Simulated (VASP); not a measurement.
Given:

```
CELL_PARAMETERS angstrom
      0.00000     3.11584     3.11584
      3.11584     0.00000     3.11584
      3.11584     3.11584     0.00000
ATOMIC_POSITIONS crystal
  Al 0.00000 0.00000 0.00000
  Sb 0.25000 0.25000 0.25000
```

Method: PBE GGA, VASP's PBE PAW potentials (set 64) (plane waves; VASP 6.6.1). Numerical set-up: 480 eV cut-off, 8×8×8 Γ-centred mesh, Gaussian smearing of 0.050 eV, potentials Al Sb.

Unless said otherwise, spin-orbit coupling is left out, though it shifts the bands of the heavy elements here.

Each row applies one change to this cell, which was relaxed at other settings and keeps the small stress of the first row; at a fixed cut-off the stress holds a Pulay part, so it need not integrate to ΔE exactly. Stress is in GPa, positive when the cell is compressed; gaps are those on the k-mesh, and 0.00 means metallic.

```csv
change,ΔE (meV/atom),σxx,σyy,σzz,"largest shear component, with its sign (GPa)",largest force (eV/Å),gap (eV)
none,0.0,0.02,0.02,0.02,0.00,0.000,1.22
shear strain γ_xy = -1.0 % with the ions relaxed,0.3,0.02,0.02,0.01,0.36,0.000,1.14
atom 2 (Sb) moved by -0.075 Å along y,…,…,…,…,…,…,…
biaxial strain of +1.0 % in the yz plane,2.0,-0.66,-1.06,-1.06,0.00,0.000,1.07
atom 2 (Sb) moved by 0.100 Å along z,…,…,…,…,…,…,…
shear strain γ_xy = -3.0 %,4.5,0.09,0.09,0.07,1.59,0.206,1.08
atom 2 (Sb) moved by 0.025 Å along x,1.2,0.02,0.03,0.03,-0.45,0.189,1.13
atom 1 (Al) moved by 0.200 Å along y,74.5,0.97,0.01,0.97,3.64,1.468,0.51
shear strain γ_yz = +0.5 %,0.1,0.02,0.02,0.02,-0.26,0.034,1.20
```

Complete the blanks.

- atom 2 (Sb) moved by -0.075 Å along y, ΔE (meV/atom): 10.6
- atom 2 (Sb) moved by -0.075 Å along y, σxx: 0.15
- atom 2 (Sb) moved by -0.075 Å along y, σyy: 0.01
- atom 2 (Sb) moved by -0.075 Å along y, σzz: 0.15
- atom 2 (Sb) moved by -0.075 Å along y, largest shear component, with its sign (GPa): 1.36
- atom 2 (Sb) moved by -0.075 Å along y, largest force (eV/Å): 0.564
- atom 2 (Sb) moved by -0.075 Å along y, gap (eV): 0.96
- atom 2 (Sb) moved by 0.100 Å along z, ΔE (meV/atom): 18.8
- atom 2 (Sb) moved by 0.100 Å along z, σxx: 0.26
- atom 2 (Sb) moved by 0.100 Å along z, σyy: 0.26
- atom 2 (Sb) moved by 0.100 Å along z, σzz: 0.01
- atom 2 (Sb) moved by 0.100 Å along z, largest shear component, with its sign (GPa): -1.81
- atom 2 (Sb) moved by 0.100 Å along z, largest force (eV/Å): 0.750
- atom 2 (Sb) moved by 0.100 Å along z, gap (eV): 0.88

Failed runs are left out, and for metals the shear rows, which the mesh's noise covers.

The compound is AlSb in the zinc blende structure.
